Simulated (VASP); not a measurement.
# SiGe (P1) in VASP: single point with PBEsol

Aim: the single point of SiGe with PBEsol.

All numbers are computed with VASP 6.6.1; they aren't measurements. Logs are shortened: lines on timing, memory, paths and dates and some standing lists are left out, and cuts for length are marked.

## Step 1: The cell of the first run

The typed cell holds 4 atoms: a = 6.789 Å, b = 6.789 Å, c = 6.789 Å, α = 33.59°, β = 33.59°, γ = 33.59°.

## Step 2: Single point, PBEsol

INCAR reads:

```
PREC = Accurate
ENCUT = 410
EDIFF = 1E-6
ISMEAR = -1
SIGMA = 0.146
LREAL = F
LASPH = T
NELM = 120
ALGO = Normal
ISIF = 2
LWAVE = F
LCHARG = F
GGA = PS
NBANDS = 26
GGA_COMPAT = F
```

KPOINTS reads:

```
Automatic mesh
0
Gamma
  4 4 4
```

POSCAR reads:

```
SiGe
1.0
    1.9620006346      1.1327615945      6.4003360102
   -1.9620006346      1.1327615945      6.4003360102
    0.0000000000     -2.2655231891      6.4003360102
Si Ge
2 2
Direct
    0.4612469126      0.3801455117      0.4774641149
    0.4557684605      0.6528856240      0.5788352884
    0.8514684960      1.0355902509      0.9230290315
    0.1806204197     -0.0483626867      0.0552007064
```

Potentials or basis: VASP PAW PBE potentials, release 64 (Si, Ge_d).

On the command line:

```
> cat potpaw_PBE.64/Si/POTCAR potpaw_PBE.64/Ge_d/POTCAR > POTCAR
> mpirun -np 1 vasp_std > vasp.out
```

OUTCAR:

```text
PREC = Accurate
   ENCUT = 410
   EDIFF = 1E-6
   ISMEAR = -1
   LREAL = F
   LASPH = T
   NELM = 120
   ISIF = 2
   GGA = PS

 ion  position               nearest neighbor table
   1  0.461  0.380  0.477-   4 2.27   4 2.29   2 2.42   4 2.73
   2  0.456  0.653  0.579-   3 2.33   3 2.37   1 2.42   3 2.49
   3  0.851  0.036  0.923-   2 2.33   2 2.37   2 2.49   4 2.55
   4  0.181  0.952  0.055-   1 2.27   1 2.29   3 2.55   1 2.73

  LATTYP: Found a trigonal (rhomboedric) cell.
 ALAT       =     6.7894695200
 COS(alpha) =     0.8329845697

  Lattice vectors:

 A1 = (   1.9620006346,   1.1327615945,   6.4003360102)
 A2 = (  -1.9620006346,   1.1327615945,   6.4003360102)
 A3 = (   0.0000000000,  -2.2655231891,   6.4003360102)

Analysis of symmetry for initial positions (statically):
=====================================================================
 Subroutine PRICEL returns:
 Original cell was already a primitive cell.

 Routine SETGRP: Setting up the symmetry group for a
 trigonal (rhombohedral) supercell.

 Subroutine GETGRP returns: Found  1 space group operations
 (whereof  1 operations were pure point group operations)
 out of a pool of 12 trial point group operations.

The static configuration has the point symmetry C_1 .

Analysis of symmetry for dynamics (positions and initial velocities):
=====================================================================
 Subroutine PRICEL returns:
 Original cell was already a primitive cell.

 Routine SETGRP: Setting up the symmetry group for a
 trigonal (rhombohedral) supercell.

 Subroutine GETGRP returns: Found  1 space group operations
 (whereof  1 operations were pure point group operations)
 out of a pool of 12 trial point group operations.

The dynamic configuration has the point symmetry C_1 .

 Subroutine INISYM returns: Found  1 space group operations
 (whereof  1 operations are pure point group operations),
 and found     1 'primitive' translations

----------------------------------------------------------------------------------------

                                     Primitive cell

  volume of cell :      85.3477

  direct lattice vectors                    reciprocal lattice vectors
[... 80 lines left out ...]
   NGXF,Y,Z  is equivalent  to a cutoff of  23.51, 23.51, 23.51 a.u.
 SYSTEM =  unknown system
   PREC   = accura    normal or accurate (medium, high low for compatibility)
   ISTART =      0    job   : 0-new  1-cont  2-samecut
   ICHARG =      2    charge: 1-file 2-atom 10-const
   ISPIN  =      1    spin polarized calculation?
   LNONCOLLINEAR =      F non collinear calculations
   LSORBIT =      F    spin-orbit coupling
   LASPH  =      T    aspherical Exc in radial PAW
   ENCUT  =  410.0 eV  30.13 Ry    5.49 a.u.  11.21 11.21 11.21*2*pi/ulx,y,z
   NELM   =    120;   NELMIN=  2; NELMDL= -5     # of ELM steps
   EDIFF  = 0.1E-05   stopping-criterion for ELM
   LREAL  =      F    real-space projection
   EDIFFG = 0.1E-04   stopping-criterion for IOM
   NSW    =      0    number of steps for IOM
   IBRION =     -1    ionic relax: 0-MD 1-quasi-New 2-CG
   NFREE  =      0    steps in history (QN), initial steepest desc. (CG)
   ISIF   =      2    stress and relaxation
   ISYM   =      2    0-nonsym 1-usesym 2-fastsym
   POTIM  = 0.5000    time-step for ionic-motion
   TEBEG  =    0.0;   TEEND  =   0.0 temperature during run
   PSTRESS=    0.0 pullay stress
   NELECT =      36.0000    total number of electrons
   NUPDOWN=      -1.0000    fix difference up-down
   EMIN   =  10.00;   EMAX   =-10.00  energy-range for DOS
   EFERMI =   0.00;   METHOD = LEGACY
   ISMEAR =    -1;   SIGMA  =   0.15  broadening in eV -4-tet -1-fermi 0-gaus
   EFERMI_NEDOS =   21; number of points for ismear=-14 and -15
   IALGO  =     38    algorithm
   IMIX   =      4    mixing-type and parameters
     AMIX     =   0.40;   BMIX     =  1.00
     AMIX_MAG =   1.60;   BMIX_MAG =  1.00
  volume/ion in A,a.u.               =      21.34       143.99
  Fermi-wavevector in a.u.,A,eV,Ry     =   1.227755  2.320121 20.509187  1.507383
  Thomas-Fermi vector in A             =   2.362707
   LORBIT       =      0    0 simple, 1 ext, 2 COOP (PROOUT), +10 PAW based schemes
   GGA     = PS    functional components
   LHFCALC =     F    Hartree Fock is set to
   AEXX    =    0.0000 exact exchange contribution
   IVDW    =     0    specifies the selected vdW correction
   LEPSILON=     F    determine dielectric tensor
   LRPA    =     F    only Hartree local field effects (RPA)
 non-spin polarized calculation
  energy-cutoff  :      410.00
  volume of cell :       85.35
 maximum number of plane-waves:      1624
 NGX is ok and might be reduce to    48
   NGX = 23   NGY = 23   NGZ = 23

 number of electron      35.9999992 magnetization

 Free energy of the ion-electron system (eV)
  ---------------------------------------------------
  ext. energy  EPLUGINS =         0.00000000
  ---------------------------------------------------
  free energy    TOTEN  =       -20.41585507 eV

  energy without entropy =      -20.37115734  energy(sigma->0) =      -20.39350620

 E-fermi :   5.5507     XC(G=0):  -9.9055

 val. band max:        5.3388735411   @ k =   0.0000   0.0000   0.0000
 cond. band min:       5.5723202207   @ k =   0.0000   0.5000   0.5000
 fundamental gap:      0.2334466797
 Fermi energy:         5.5506950733

 k-point     1 :       0.0000    0.0000    0.0000
  band No.  band energies     occupation
      1     -19.2274      2.00000
      2     -19.1943      2.00000
      3     -19.1792      2.00000
      4     -19.1686      2.00000
      5     -19.1572      2.00000
      6     -19.0540      2.00000
[... 685 lines left out ...]
     25      10.9992      0.00000
     26      11.3409      0.00000

 [... further k-points ...]
[... 5 lines left out ...]
  --------------------------------------------------------------------------------------
  -------------------------------------------------------------------------------------
  Total        0.1761521      1.2768295     -1.7609825     -1.5977134     -0.3346867      0.9022367
  in kB        3.3067900     23.9691036    -33.0578001    -29.9928519     -6.2828594     16.9371131
  external PRESSURE =      -1.9273021 kB  Pullay stress =       0.0000000 kB

 VOLUME and BASIS-vectors are now :
 -----------------------------------------------------------------------------
  energy-cutoff  :      410.00
  volume of cell :       85.35
      direct lattice vectors                 reciprocal lattice vectors
     1.962000635  1.132761595  6.400336010     0.254841916  0.147133049  0.052080599
    -1.962000635  1.132761595  6.400336010    -0.254841916  0.147133049  0.052080599
     0.000000000 -2.265523189  6.400336010     0.000000000 -0.294266097  0.052080599

 POSITION                                       TOTAL-FORCE (eV/Angst)
 -----------------------------------------------------------------------------------
      0.15912     -0.12861      8.44113         1.509197      0.862214      1.075746
     -0.38674     -0.05552     10.80050         0.689094      1.001555     -0.658038
      1.60075     -1.08632     11.58517         0.012616     -1.099510      0.376018
     -1.51274      1.15752      7.60013        -2.210908     -0.764259     -0.793726
 -----------------------------------------------------------------------------------
    total drift:                                0.000288      0.000112     -0.001296

  FREE ENERGIE OF THE ION-ELECTRON SYSTEM (eV)
  ---------------------------------------------------
  free  energy   TOTEN  =       -20.4158550670 eV

  energy  without entropy=      -20.3711573391  energy(sigma->0) =      -20.39350620
```

Run time: 1.8 min. Hardware: 1 thread of Intel Xeon 8481C, shared host; peak memory 0.32 GiB.

Results:

```yaml
Free_energy: -20.4159 eV
Pressure: -0.2 GPa
Largest_force: 2.470 eV/Å
Band_gap_on_the_k_mesh: zero (bands 18 and 19 overlap by 0.63 eV)
```

Forces in eV/Å, atoms in the order of the input:
```
Si   1.509  0.862  1.076
Si   0.689  1.002 -0.658
Ge   0.013 -1.100  0.376
Ge  -2.211 -0.764 -0.794
```

Stress tensor (GPa, compression positive):
```
 0.33 -3.00  1.69
-3.00  2.40 -0.63
 1.69 -0.63 -3.31
```

Levels at points of the mesh, in eV from the Fermi level:
| k point | band 15 | band 16 | band 17 | band 18 | band 19 | band 20 | band 21 | band 22 |
| --- | --- | --- | --- | --- | --- | --- | --- | --- |
| (0.00, 0.00, 0.00) | -1.48 | -0.53 | -0.21 | 0.19 | 0.76 | 1.25 | 1.71 | 2.12 |
| (0.50, 0.00, 0.00) | -4.50 | -3.37 | -2.93 | -2.42 | 0.47 | 1.19 | 2.94 | 4.17 |
| (0.00, 0.50, 0.00) | -4.08 | -3.56 | -2.49 | -2.13 | 0.98 | 1.18 | 2.82 | 4.50 |
| (0.00, 0.00, 0.50) | -4.14 | -3.59 | -2.65 | -2.03 | 0.56 | 0.99 | 3.47 | 3.78 |
| (0.50, 0.50, 0.00) | -3.36 | -2.94 | -1.97 | -1.26 | 0.05 | 0.54 | 0.77 | 2.76 |
| (0.50, 0.00, 0.50) | -3.22 | -3.02 | -1.69 | -1.22 | -0.42 | 0.52 | 0.84 | 3.28 |
| (0.00, 0.50, 0.50) | -3.39 | -3.20 | -1.91 | -1.40 | 0.02 | 0.43 | 0.60 | 2.64 |
| (0.50, 0.50, 0.50) | -2.05 | -1.39 | -0.73 | 0.18 | 0.65 | 1.00 | 2.05 | 2.94 |

Caveat: the k points lie up to 0.47 Å⁻¹ apart, too coarse for converged energies and pressures of a metal; the atoms stand as in a frame of molecular dynamics; semilocal functionals underestimate gaps, and a narrow one can read as zero; the PAW data sets were made with another functional, which shifts forces and pressure a little.

The gap in the log of VASP goes by the Fermi energy; the results here count the filled bands.